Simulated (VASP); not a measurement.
Data:

```xyz
63
Lattice="7.1466 0.0000 0.0000 0.0000 7.1466 0.0000 0.0000 0.0000 7.1466" Properties=species:S:1:pos:R:3 pbc="T T T"
C      3.5631     0.0028     0.0044
C      4.4282     0.9191     0.9231
C      5.3478     1.8087     0.0255
C      6.2226     2.7021     0.9232
C      5.3376     0.0255     1.8079
C      6.2223     0.9191     2.7168
C      7.1370     0.0162     0.0086
C      0.8562     0.9125     0.8940
C      1.7511     1.7786     7.1417
C      2.6319     2.6779     0.8714
C      3.5658     3.5760     7.1444
C      4.4734     4.5156     0.8690
C      5.3639     5.3890     7.1416
C      6.2426     6.2729     0.9029
C      1.7667     7.1332     1.7906
C      2.6339     0.8639     2.6738
C      3.4437     1.7416     1.7444
C      5.3979     3.7064     1.7479
C      6.2770     4.5160     2.6723
C      3.5697     7.1430     3.5757
C      4.4718     0.8641     4.5113
C      5.4013     1.7421     3.7013
C      6.2743     2.6781     4.5138
C      5.3550     7.1335     5.3787
C      6.2516     0.9129     6.2893
C      7.1456     3.5852     0.0002
C      0.8766     4.4850     0.8709
C      1.7767     5.3515     7.1213
C      2.6710     6.2754     0.8848
C      7.1200     1.8082     1.7975
C      0.8793     2.6869     2.6843
C      1.7527     3.5848     1.7507
C      2.6271     4.5205     2.5631
C      3.5553     5.3986     1.7531
C      4.4573     6.2671     2.6884
C      7.1413     0.0031     3.5824
C      0.8770     0.8733     4.4810
C      1.7502     1.7466     3.5914
C      2.6302     2.5570     4.5154
C      4.5832     4.5206     4.5182
C      5.3929     5.3988     3.5902
C      6.2610     6.2759     4.4745
C      1.7840     7.1368     5.3613
C      2.6648     0.8736     6.2685
C      3.5544     1.7468     5.3956
C      4.4613     2.6872     6.2662
C      5.3953     3.5848     5.3930
C      6.2746     4.4848     6.2691
C      0.0040     5.3894     1.7816
C      0.8870     6.2604     2.6814
C      0.0016     3.5763     3.5802
C      0.9079     4.4548     4.4667
C      1.8053     5.3439     3.5469
C      2.6904     6.2379     4.4551
C      0.0041     1.7788     5.3948
C      0.8811     2.6760     6.2647
C      1.8060     3.5615     5.3400
C      2.6797     4.4543     6.2378
C      3.5994     5.3435     5.3400
C      4.4644     6.2603     6.2581
C      0.0242     5.3518     5.3693
C      0.8905     6.2481     6.2553
Ge     4.0144     3.1302     3.1315
```
Cell charge -1.

The numbers are results of PBE GGA, VASP's PBE PAW potentials (set 64) (plane waves; VASP), not measurements. Run with PREC = Normal, LREAL = Auto, ISYM = 0, NELECT = 253.0, 400 eV cut-off, 1×1×1 Γ-centred mesh, Gaussian smearing of 0.050 eV, potentials C Ge. Starting moments (MAGMOM): 63*0.0476. The cell's moment is fixed (NUPDOWN = 3).

At this cut-off the stress carries a Pulay error, which pulls relaxed volumes low. The cell is charged, with a uniform compensating background.  The supercell is sampled at Γ alone, which is coarse: total energies, pressure and levels can be off, energies of defects by several tenths of an eV.

### Question
Predict the cell moment, energy per atom (σ→0), pressure.

### Answer

```
Quantity                       Result
---------------------  --------------
cell moment                   3.00 μB
energy per atom (σ→0)  -8.609 eV/atom
pressure                    12.08 GPa
```

### Question
Give the moment on each site (PAW-sphere projection).

### Answer

```tsv
site	moment (μB)
C1	0.02
C2	0.01
C3	0.01
C4	0.01
C5	0.02
C6	0.01
C7	0.01
C8	0.02
C9	0.03
C10	0.01
C11	0.01
C12	0.01
C13	0.02
C14	0.01
C15	0.03
C16	0.01
C17	0.15
C18	0.14
C19	0.01
C20	0.01
C21	0.01
C22	0.15
C23	0.01
C24	0.03
C25	0.02
C26	0.04
C27	0.03
C28	0.01
C29	0.03
C30	0.01
C31	0.01
C32	0.01
C33	0.15
C34	0.01
C35	0.01
C36	0.02
C37	0.02
C38	0.01
C39	0.14
C40	0.15
C41	0.01
C42	0.03
C43	0.01
C44	0.02
C45	0.01
C46	0.01
C47	0.01
C48	0.03
C49	0.02
C50	0.02
C51	0.01
C52	0.01
C53	0.01
C54	0.02
C55	0.03
C56	0.04
C57	0.01
C58	0.01
C59	0.01
C60	0.02
C61	0.01
C62	0.01
Ge63	0.05
```

Only differences to runs with the same potentials and settings are physical.

The cell is a supercell with a defect, built from C (diamond): Ge_C-vac_C, charge -1.
